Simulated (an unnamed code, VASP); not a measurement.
# Cross-check of Ca2AlP3O11 (aluminophosphate glass) between VASP and the unnamed code

Aim: how closely do two programs agree when they are given the same cell, functional and k mesh? Of the first pair: The structure shown is the start of the unnamed-code relaxation below; VASP solves that cell, so the two are compared at the walk's first step.

Calculated with the unnamed code; plane waves, with VASP 6.6.1 beside it; PBE.

### 1. Set-up

The cell holds 34 atoms: 6 P, 2 Al, 4 Ca and 22 O. Cell: a = 7.589 Å, b = 7.589 Å, c = 7.589 Å, α = 90.0°, β = 90.0°, γ = 90.0°. As first built, before any earlier steps moved the atoms or strained the cell (in the runner's words): kind aluminophosphate glass; units_of_the_quenched_model {'P2O5': 3, 'Al2O3': 1, 'CaO': 4}; melt_K 2600; rate_K_ps 20; atoms 34.

### 2. The unnamed code: relaxation, PBE

The unnamed code runs on its PAW soft_1 files.

The two programs are compared at the cell with which this relaxation starts, whose forces are those of its first step.

Input file input.yaml:

```yaml
crystal:
  lattice:
    - [7.5885464354, 0.0, 0.0]
    - [0.0, 7.5885464354, 0.0]
    - [0.0, 0.0, 7.5885464354]
  atoms:
    - { symbol: P, position: [0.695336, 0.1957, 0.825682] }
    - { symbol: P, position: [0.34277, 0.789932, 0.924422] }
    - { symbol: P, position: [0.019556, 0.102151, 0.470088] }
    - { symbol: P, position: [0.552248, 0.720596, 0.60101] }
    - { symbol: P, position: [0.379459, 0.385998, 0.990349] }
    - { symbol: P, position: [0.840957, 0.575101, 0.161052] }
    - { symbol: Al, position: [0.065802, 0.406, 0.701883] }
    - { symbol: Al, position: [0.948264, 0.781676, 0.777499] }
    - { symbol: Ca, position: [0.537797, 0.288647, 0.414907] }
    - { symbol: Ca, position: [0.083837, 0.127337, 0.061659] }
    - { symbol: Ca, position: [0.680309, 0.928439, 0.21887] }
    - { symbol: Ca, position: [0.201367, 0.693772, 0.377672] }
    - { symbol: O, position: [0.367728, 0.595613, 0.001591] }
    - { symbol: O, position: [0.736076, 0.764238, 0.662564] }
    - { symbol: O, position: [0.010328, 0.997961, 0.64626] }
    - { symbol: O, position: [0.126627, 0.000341, 0.340746] }
    - { symbol: O, position: [0.667017, 0.504085, 0.222065] }
    - { symbol: O, position: [0.992548, 0.446535, 0.13639] }
    - { symbol: O, position: [0.083255, 0.620691, 0.682533] }
    - { symbol: O, position: [0.421499, 0.780529, 0.741992] }
    - { symbol: O, position: [0.524223, 0.527156, 0.591802] }
    - { symbol: O, position: [0.151665, 0.839697, 0.92741] }
    - { symbol: O, position: [0.84078, 0.132389, 0.396631] }
    - { symbol: O, position: [0.898008, 0.706171, 0.309685] }
    - { symbol: O, position: [0.498876, 0.808422, 0.433286] }
    - { symbol: O, position: [0.235718, 0.341733, 0.85341] }
    - { symbol: O, position: [0.34594, 0.307002, 0.166177] }
    - { symbol: O, position: [0.430632, 0.924045, 0.035132] }
    - { symbol: O, position: [0.854851, 0.314178, 0.766086] }
    - { symbol: O, position: [0.822235, 0.678997, 0.99392] }
    - { symbol: O, position: [0.585145, 0.116308, 0.684178] }
    - { symbol: O, position: [0.783135, 0.077798, 0.962746] }
    - { symbol: O, position: [0.107174, 0.282406, 0.505961] }
    - { symbol: O, position: [0.555615, 0.312317, 0.925649] }
  symmetry: { detect: false }
kpoints:
  mp_grid: { grid: [2, 2, 2] }
scf:
  occupations: { method: fermi_dirac, width: 0.05 }
hamiltonian:
  xc: pbe
  pseudopotentials: { kind: paw, paw: { folder: soft_1 } }
output:
  forces: true
  stress: true
relax:
  f_tol: 0.04
  max_steps: 160
  escape_saddle: false
  cell: { stress_tol: 0.4, fix: [] }
```

On the command line:

```console
$ dft run input.yaml --threads 4 --pin off --max-ram 14336MiB --backend cpu --events-out ev --progress --plain --runs-dir out
```

Numbers of over 12 decimals in the logs are rounded to 6 here.

The program printed:

```text
Engine: dft, aarch64-unknown-linux-gnu
Pseudopotentials: kind: paw
Pseudopotential: P, paw, valence charge 5, recommended cutoff 420 eV (normal), soft_1/P.paw
Pseudopotential: Al, paw, valence charge 3, recommended cutoff 420 eV (normal), soft_1/Al.paw
Pseudopotential: Ca, paw, valence charge 10, recommended cutoff 420 eV (normal), soft_1/Ca.paw
Pseudopotential: O, paw, valence charge 6, recommended cutoff 420 eV (normal), soft_1/O.paw
Functional definition: PBE
  parameter kappa = 0.804
  parameter beta = 0.066725
  exchange = pbe_x(kappa = kappa, mu = beta*pi^2/3)
  correlation = pbe_c(beta = beta)
Crystal: 34 atoms, lattice volume = 436.994 Å³
Basis set: ecut = 420 eV, 8409 PW (Γ), exchange–correlation on 108×108×108 points (8 copies of the dense FFT grid, shifted against one another)
Bands: 138, of which v1, the nominal top of the filled ones, is band 104 counted from 1 (103 counted from 0)
Symmetry: 1 space group operations
k-points: 8
Non-local potential: P, projectors of the file, l = 0: 2, l = 1: 2, l = 2: 1
Non-local potential: Al, projectors of the file, l = 0: 2, l = 1: 2, l = 2: 1
Non-local potential: Ca, projectors of the file, l = 0: 3, l = 1: 2, l = 2: 2
Non-local potential: O, projectors of the file, l = 0: 2, l = 1: 2, l = 2: 1
PAW form: soft (Blöchl's): semilocal exchange-correlation on the pseudo side does not see the compensation charge
PAW one-centre angular grid: P, 110 points (default); XC on 64 Gauss nodes
PAW one-centre angular grid: Al, 110 points (default); XC on 64 Gauss nodes
PAW one-centre angular grid: Ca, 110 points (default); XC on 64 Gauss nodes
PAW one-centre angular grid: O, 110 points (default); XC on 64 Gauss nodes
Initial density: superposition of atomic densities (chi_scale 0.1, normalization cell, long waves kept (reshape's long-wave potential 0.61 eV rms))
Initial wavefunctions: pseudopotential atomic-orbital guess
Functional: x = pbe(κ = 0.804, μ = 0.219515), c = pbe(β = 0.066725)
SCF iter   1: F=—  HF=-25412.049525 eV  |F-HF|=—  |Δ(HF+E_count)|=         —  Δρ=1.02e-1  dr2=6.68e1  ethr=3.10e-3  ⟨swp⟩=10.2  Hψ=6903  notcnv=0  defer=113
preconditioner: auto → Resta (q_TF=auto, 2.411 Å⁻¹)  ε∞=4.6  [insulator: Δε(μ)=1.238 eV  Ē_g=12.391 eV  σ=0.050 eV  W_gap=1.00  n_scr=92 (ndim 8)  ℏωp=23.6 eV  f_vac=0.009  D(μ)=0.00/eV (n_scr^D=0)  ε∞_Penn≈4.6]
SCF iter   2: F=—  HF=-25394.341149 eV  |F-HF|=—  |Δ(HF+E_count)|=    1.77e1  Δρ=4.27e-2  dr2=1.40e1  ethr=3.10e-3  ⟨swp⟩=4.0  Hψ=2305  notcnv=0  defer=203
SCF iter   3: F=—  HF=-25390.462183 eV  |F-HF|=—  |Δ(HF+E_count)|=    3.88e0  Δρ=1.61e-2  dr2=2.16e0  ethr=3.10e-3  ⟨swp⟩=5.8  Hψ=2710  notcnv=0  defer=207
SCF iter   4: F=—  HF=-25389.958998 eV  |F-HF|=—  |Δ(HF+E_count)|=   5.03e-1  Δρ=6.59e-3  dr2=2.14e-1  ethr=1.04e-3  ⟨swp⟩=6.0  Hψ=2293  notcnv=0  defer=210
SCF iter   5: F=—  HF=-25389.944496 eV  |F-HF|=—  |Δ(HF+E_count)|=   1.45e-2  Δρ=2.92e-3  dr2=3.49e-2  ethr=1.03e-4  ⟨swp⟩=4.6  Hψ=1865  notcnv=0  defer=217
SCF iter   6: F=—  HF=-25389.949308 eV  |F-HF|=—  |Δ(HF+E_count)|=   4.81e-3  Δρ=1.31e-3  dr2=6.87e-3  ethr=1.68e-5  ⟨swp⟩=3.0  Hψ=1615  notcnv=0  defer=217
SCF iter   7: F=—  HF=-25389.950748 eV  |F-HF|=—  |Δ(HF+E_count)|=   1.44e-3  Δρ=3.85e-4  dr2=6.80e-4  ethr=3.30e-6  ⟨swp⟩=2.8  Hψ=1709  notcnv=0  defer=217
SCF iter   8: F=—  HF=-25389.951060 eV  |F-HF|=—  |Δ(HF+E_count)|=   3.11e-4  Δρ=1.94e-4  dr2=1.42e-4  ethr=3.27e-7  ⟨swp⟩=2.8  Hψ=1746  notcnv=0  defer=217
SCF iter   9: F=—  HF=-25389.951125 eV  |F-HF|=—  |Δ(HF+E_count)|=   6.52e-5  Δρ=5.75e-5  dr2=1.51e-5  ethr=6.85e-8  ⟨swp⟩=2.8  Hψ=1721  notcnv=0  defer=217
SCF iter  10: F=—  HF=-25389.951705 eV  |F-HF|=—  |Δ(HF+E_count)|=   5.80e-4  Δρ=3.85e-5  dr2=5.31e-6  ethr=7.25e-9  ⟨swp⟩=3.0  Hψ=1859  notcnv=0  defer=218
SCF iter  11: F=—  HF=-25389.951705 eV  |F-HF|=—  |Δ(HF+E_count)|=   3.40e-7  Δρ=1.13e-5  dr2=6.20e-7  ethr=2.55e-9  ⟨swp⟩=2.2  Hψ=1527  notcnv=0  defer=218
SCF iter  12: F=-25389.951706 eV  HF=-25389.951706 eV  |F-HF|=1.80e-8  |Δ(HF+E_count)|=   5.58e-7  Δρ=3.99e-6  dr2=7.41e-8  ethr=4.81e-11  ⟨swp⟩=6.0  Hψ=4177  notcnv=0
SCF 1 converged in 12 iterations: F = -25389.951706 eV  dr2 = 7.41e-8
  greatest PAW one-centre occupation: 0.995 electrons in one spin orbital (limit 2), on the Ca atom at site 10 (counted from 0), in its partial waves of l = 0
relax step   1: F+E_penalty+E_count = -25389.95170565 eV  Δ(F+E_penalty+E_count) = +0.000e0 eV  max|allowed force component| = 4.118e0 eV/Å  Δτ_max = 0.0000 Å  P = +4.908 GPa  Ω = 436.994 Å³  (12 SCF iters, dr2 threshold 1.00e-7 eV, accepted)
[...]
relax step  28: F+E_penalty+E_count = -25394.17619575 eV  Δ(F+E_penalty+E_count) = -1.044e-3 eV  max|allowed force component| = 2.885e-2 eV/Å  Δτ_max = 0.0316 Å  P = +0.003 GPa  Ω = 472.139 Å³  energy of the carried Pulay correction = -2.236e-2 eV  (9 SCF iters, accepted)
[...]
relax step  29: F+E_penalty+E_count = -25394.20606070 eV  Δ(F+E_penalty+E_count) = -2.986e-2 eV  max|allowed force component| = 2.948e-2 eV/Å  Δτ_max = 0.0000 Å  P = +0.045 GPa  Ω = 472.139 Å³  stress off target by 1.87e-1 GPa  SCF on the basis re-selected at this cell (its energy is not comparable with the rows above)  (5 SCF iters)
basis re-selected at this cell: Δ(F+E_penalty+E_count) = -2.986e-2 eV, ΔP = +0.042 GPa vs the last step (what re-selecting the basis moved, of the pressure what is left beyond the Pulay correction that the steps carried, after the strain that the cell walked since its last selection, with what the two solves' SCF thresholds leave and, on support functions, any second-order correction that the steps lacked; it is no m [...]
SCF converged after 5 iterations
Free energy (F): -25394.206061 eV
Harris-Foulkes:  -25394.206061 eV  (|F-HF|=4.63e-9)
Internal energy: -25394.206061 eV  (E = F + TS)
E sigma→0 (E₀):  -25394.206061 eV
Fermi energy:    6.062107 eV
--- Per-component energies (eV) ---
  E_band       = -1278.237117
  E_kinetic    = 5288.338897
  E_local      = -14290.146652  (includes V_loc(G=0)·N_el)
  E_nonlocal   = 1706.872326
  E_hartree    = 5212.232276
  E_xc         = -2623.092173
  E_vxc        = -3099.759749  (∫ρ·V_xc dr)
  E_paw        = -11337.878123  (= ΣΔE_a)
  E_vpaw       = -1308.024607  (= ΣTr[D̂ρ^β])
  E_aug_tail   = 0.017193  (compensation charges beyond the density's cutoff)
  E_ewald      = -9350.549806
  E_smearing   = -0.000000  (= −TS)
  E_closure    = 0.000000  (closes the sum)
  Σ components = -25394.206061   (vs F -25394.206061, Δ=0.00e0)
--- Forces (eV/Å), atoms counted from 1 ---
  atom   1  P      0.02948467    -0.00142892    -0.00687868
  atom   2  P     -0.00835907    -0.00772287     0.00306094
  atom   3  P     -0.01140462     0.00411963    -0.01607001
  atom   4  P     -0.01462955     0.01979357     0.00245715
  atom   5  P      0.01226597     0.01057728     0.00077171
  atom   6  P     -0.00358586    -0.00723029    -0.00780605
  atom   7  Al     0.00016815     0.00110145    -0.00167509
  atom   8  Al     0.00414070     0.00092106     0.00498075
  atom   9  Ca     0.00227671    -0.00067769    -0.00121356
  atom  10  Ca     0.00570925     0.00079941    -0.00052915
  atom  11  Ca    -0.00025478     0.00464111     0.00244365
  atom  12  Ca    -0.00093056    -0.00597979     0.00252182
  atom  13  O      0.01660636    -0.00225764    -0.00545220
  atom  14  O      0.00793288    -0.01615798    -0.00639406
  atom  15  O     -0.00703121    -0.00479991     0.00084068
  atom  16  O     -0.00023120     0.00206916    -0.00257174
  atom  17  O     -0.00260098    -0.00070116     0.00223008
  atom  18  O      0.00456544     0.00490989     0.00838222
  atom  19  O     -0.00628163     0.00212520    -0.00563353
  atom  20  O      0.00075155     0.00925554    -0.00965568
  atom  21  O      0.00415042    -0.01512540    -0.00527990
  atom  22  O      0.00220682     0.00035459    -0.00768200
  atom  23  O      0.00311011    -0.00084481    -0.00753246
  atom  24  O     -0.00495017     0.00503311     0.00220560
  atom  25  O      0.00881284    -0.00617046    -0.00214977
  atom  26  O     -0.00150813    -0.00964613    -0.00369191
  atom  27  O     -0.00827050    -0.00232419     0.00857934
  atom  28  O     -0.00152879     0.00855917     0.01308297
  atom  29  O     -0.01489163     0.00810811     0.00278305
  atom  30  O     -0.00434677     0.00957830    -0.00083244
  atom  31  O     -0.00467640     0.00263119     0.00235458
  atom  32  O     -0.00533700    -0.00485757     0.00822504
  atom  33  O      0.01497752    -0.01017290     0.01710791
  atom  34  O     -0.01633495     0.00151105     0.00902656
  max |Σ_I F_I| component: 8.92e-6 eV/Å
--- Stress (GPa, compression-positive) ---
        0.013977      -0.035713      -0.048415
       -0.035713       0.078710       0.103929
       -0.048414       0.103931       0.043775
  P = ⅓ Tr σ = 0.0455 GPa (0.455 kbar)
--- Relaxed structure (27 steps of the walk, 24 accepted, 2 SCFs on fresh bases) ---
  F+E_penalty+E_count = -25394.20606070 eV   max|allowed force component| = 2.948e-2 eV/Å   (the final SCF, on the basis selected at the relaxed cell)
  cell:  # Å, volume = 472.1392 Å³
    - [7.606517, 0.042148, -0.239685]
    - [0.042148, 7.943802, 0.547595]
    - [-0.239685, 0.547595, 7.859398]
  atoms:
    - { symbol: P, position: [0.709250, 0.233840, 0.849180] }
    - { symbol: P, position: [0.344943, 0.757982, 0.918250] }
    - { symbol: P, position: [-0.020317, 0.079702, 0.489781] }
    - { symbol: P, position: [0.536950, 0.701920, 0.590039] }
    - { symbol: P, position: [0.393301, 0.370529, 0.996898] }
    - { symbol: P, position: [0.882164, 0.614756, 0.138128] }
    - { symbol: Al, position: [0.070429, 0.376447, 0.715647] }
    - { symbol: Al, position: [0.943455, 0.730645, 0.740426] }
    - { symbol: Ca, position: [0.601249, 0.349581, 0.404071] }
    - { symbol: Ca, position: [0.027508, 0.199892, 0.131129] }
    - { symbol: Ca, position: [0.661321, 0.899237, 0.225678] }
    - { symbol: Ca, position: [0.191012, 0.726899, 0.386717] }
    - { symbol: O, position: [0.349803, 0.561662, 0.010838] }
    - { symbol: O, position: [0.733865, 0.668247, 0.617126] }
    - { symbol: O, position: [-0.079185, 0.944021, 0.630346] }
    - { symbol: O, position: [0.122955, 0.016289, 0.382739] }
    - { symbol: O, position: [0.703249, 0.569161, 0.216598] }
    - { symbol: O, position: [1.022582, 0.472352, 0.187060] }
    - { symbol: O, position: [0.070004, 0.588448, 0.635552] }
    - { symbol: O, position: [0.477802, 0.757480, 0.771850] }
    - { symbol: O, position: [0.436124, 0.545656, 0.544188] }
    - { symbol: O, position: [0.159848, 0.804653, 0.850740] }
    - { symbol: O, position: [0.820656, 0.141958, 0.359058] }
    - { symbol: O, position: [0.943635, 0.778819, 0.212323] }
    - { symbol: O, position: [0.481238, 0.851580, 0.452710] }
    - { symbol: O, position: [0.241317, 0.304430, 0.884634] }
    - { symbol: O, position: [0.405518, 0.272565, 0.175093] }
    - { symbol: O, position: [0.413701, 0.857165, 0.055945] }
    - { symbol: O, position: [0.889695, 0.327514, 0.849204] }
    - { symbol: O, position: [0.851209, 0.662711, 0.940393] }
    - { symbol: O, position: [0.639510, 0.200975, 0.675730] }
    - { symbol: O, position: [0.734511, 0.093988, 1.000343] }
    - { symbol: O, position: [0.055429, 0.236012, 0.566639] }
    - { symbol: O, position: [0.572043, 0.376845, 0.906252] }
```

The job ended after 4.5 min (4 threads of Arm Neoverse V1, shared host; peak memory 1.6 GiB).

Reading the cycles: dr2 is the Hartree energy of the density residual (eV), the measure of convergence; HF is the Harris–Foulkes estimate of the energy, which meets the free energy F at convergence.

### 3. VASP: single point, PBE, start cell, pair 1

The same cell, functional, mesh and smearing now go to VASP, with its own data sets.

Lines of VASP's logs that name or quote its potential files are left out.

Input file INCAR:

```
SYSTEM = Ca2AlP3O11
PREC = Accurate
ENCUT = 520
EDIFF = 1E-06
NELM = 120
ISMEAR = -1
SIGMA = 0.05
LREAL = Auto
ALGO = Normal
GGA = PE
NBANDS = 128
LORBIT = 11
LWAVE = .FALSE.
LCHARG = .FALSE.
ISIF = 2
LASPH = .TRUE.
GGA_COMPAT = .FALSE.
EFERMI = MIDGAP
KPAR = 4
```

Input file POSCAR:

```
Ca2AlP3O11
1.0
    7.5885460000      0.0000000000      0.0000000000
    0.0000000000      7.5885460000      0.0000000000
    0.0000000000      0.0000000000      7.5885460000
P Al Ca O
6 2 4 22
Direct
    0.6953361026      0.1957000722      0.8256820213
    0.3427700115      0.7899320898      0.9244220171
    0.0195560520      0.1021510577      0.4700880775
    0.5522480855      0.7205960140      0.6010099959
    0.3794589899      0.3859980555      0.9903490076
    0.8409570160      0.5751010800      0.1610520645
    0.0658020654      0.4060000427      0.7018830748
    0.9482640021      0.7816760945      0.7774990097
    0.5377970958      0.2886469951      0.4149070191
    0.0838370091      0.1273370419      0.0616589792
    0.6803089815      0.9284389921      0.2188699917
    0.2013670339      0.6937720349      0.3776720863
    0.3677280206      0.5956130463      0.0015909504
    0.7360760546      0.7642381031      0.6625640801
    0.0103280655      0.9979610060      0.6462600345
    0.1266270245      0.0003410403      0.3407460402
    0.6670169753      0.5040849723      0.2220650702
    0.9925481113      0.4465350806      0.1363900278
    0.0832549477      0.6206909729      0.6825329912
    0.4214990592      0.7805291027      0.7419920760
    0.5242230857      0.5271560586      0.5918020395
    0.1516650225      0.8396970909      0.9274100730
    0.8407800388      0.1323889978      0.3966310542
    0.8980079978      0.7061709845      0.3096850174
    0.4988760693      0.8084220614      0.4332860340
    0.2357180150      0.3417330540      0.8534099945
    0.3459400523      0.3070020265      0.1661770252
    0.4306320341      0.9240450015      0.0351320266
    0.8548511138      0.3141779730      0.7660860196
    0.8222349841      0.6789970042      0.9939200474
    0.5851450331      0.1163080516      0.6841781021
    0.7831350037      0.0777980393      0.9627460913
    0.1071740225      0.2824060103      0.5059610893
    0.5556150019      0.3123170104      0.9256489978
```

Input file KPOINTS:

```
Automatic mesh
0
Gamma
2 2 2
0 0 0
```

Potentials, in the order of the species: P, Al, Ca_sv and O (PBE family, release 64).

On the command line:

```console
$ mpirun -np 4 vasp_std
```

The program printed:

```text
[banner, memory and clock lines left out]
running    4 mpi-ranks, on    1 nodes
[...]
LDA part: xc-table for (Slater+PW92), standard interpolation
 POSCAR, INCAR and KPOINTS ok, starting setup
[...]
entering main loop
       N       E                     dE             d eps       ncg     rms          rms(c)
DAV:   1     0.187358202715E+04    0.18736E+04   -0.10947E+05  2048   0.157E+03
DAV:   2    -0.109147797737E+03   -0.19827E+04   -0.19183E+04  2608   0.409E+02
DAV:   3    -0.270810868069E+03   -0.16166E+03   -0.16076E+03  2512   0.125E+02
DAV:   4    -0.276206980062E+03   -0.53961E+01   -0.53803E+01  2928   0.210E+01
[...]
DAV:  15    -0.241498986630E+03   -0.43631E-05   -0.69523E-05  2352   0.277E-02    0.243E-02
DAV:  16    -0.241498987941E+03   -0.13114E-05   -0.22840E-05  2384   0.158E-02    0.823E-03
DAV:  17    -0.241498988348E+03   -0.40687E-06   -0.29309E-06  2008   0.586E-03
   1 F= -.24149899E+03 E0= -.24149899E+03  d E =-.411860E-14
```

OUTCAR, selected parts (step 3):

```text
  Total        4.8481981     14.2534230     16.2101370     -2.8486528      6.8902389     -4.0751215
  in kB       17.7752299     52.2581513     59.4321655    -10.4441809     25.2620824    -14.9408544
  external PRESSURE =      43.1551822 kB  Pullay stress =       0.0000000 kB

 POSITION                                       TOTAL-FORCE (eV/Angst)
 -----------------------------------------------------------------------------------
      5.27659      1.48508      6.26573         2.481856      0.106259     -1.423862
      2.60113      5.99444      7.01502         0.129757      0.122970      0.908856
      0.14840      0.77518      3.56729        -0.434720     -0.925630      2.849680
      4.19076      5.46828      4.56079         4.045367     -1.085006     -0.699666
      2.87954      2.92916      7.51531        -0.606645      0.654448     -1.213563
      6.38164      4.36418      1.22215         2.143020     -0.861201      2.265146
      0.49934      3.08095      5.32627        -1.306909     -2.371349      0.245419
      7.19595      5.93179      5.90009        -1.052209      0.343366     -0.093927
      4.08110      2.19041      3.14854         0.955656      0.907898      0.644989
      0.63620      0.96630      0.46790        -0.376628      0.836582      0.331695
      5.16256      7.04550      1.66091         0.838312     -1.302708     -0.145014
      1.52808      5.26472      2.86598        -1.399122      0.231057      0.073549
      2.79052      4.51984      0.01207         0.520092     -0.138744      0.679134
      5.58575      5.79946      5.02790         0.610355      0.475382      0.414163
[...]
-----------------------------------------------------------------------------------
    total drift:                               -0.002472      0.005569      0.011817

  FREE ENERGIE OF THE ION-ELECTRON SYSTEM (eV)
  ---------------------------------------------------
  free  energy   TOTEN  =      -241.4989883479 eV

  energy  without entropy=     -241.4989883479  energy(sigma->0) =     -241.49898835

[... 3 further parts left out ...]
[key lines of the parts left out:]
E-fermi :   4.7015
```

The run ends at a pressure of 4.32 GPa, with forces up to 4.7 eV/Å.

### 4. Differences

Known differences besides the potentials themselves: the cutoff is 420 eV in the unnamed code and 520 eV in VASP (PREC = Accurate, projectors in real space). Total energies have different zeros and are not compared.

Forces on 8 of the 34 atoms, those with the largest forces and the largest differences (eV/Å; atoms numbered as in POSCAR):

```csv
atom,"unnamed code x, y, z","VASP x, y, z"
P1,"2.537, 0.055, -1.473","2.482, 0.106, -1.424"
P3,"-0.428, -0.924, 2.929","-0.435, -0.926, 2.850"
P4,"4.118, -1.118, -0.747","4.045, -1.085, -0.700"
P6,"2.195, -0.883, 2.320","2.143, -0.861, 2.265"
O16,"2.292, -1.260, -2.289","2.217, -1.187, -2.174"
O23,"-3.488, 0.484, -1.924","-3.348, 0.474, -1.861"
O25,"-1.203, 1.484, -1.774","-1.169, 1.425, -1.641"
O30,"-0.344, 2.959, -3.783","-0.314, 2.882, -3.676"
```

The forces differ by 54 meV/Å r.m.s., which is 4.1 % of the r.m.s. force of 1.312 eV/Å (both taken over all components).

(Part 1 of 2 ends here.)

[Lines on the potential files, build, host, timing and source positions are cut from VASP's logs without a mark.]

[Logs are printed without paths, hosts, clocks, repeated set-up lines and the standing remarks that a program may print on its own settings, such as how far it seeks lower states.]

[Hosts, paths, dates, database ids (printed as entryN), source tags and the programs' standing remarks are cut or masked in the printed files.]

[VASP runs that did not converge can be left out without a line of their own.]
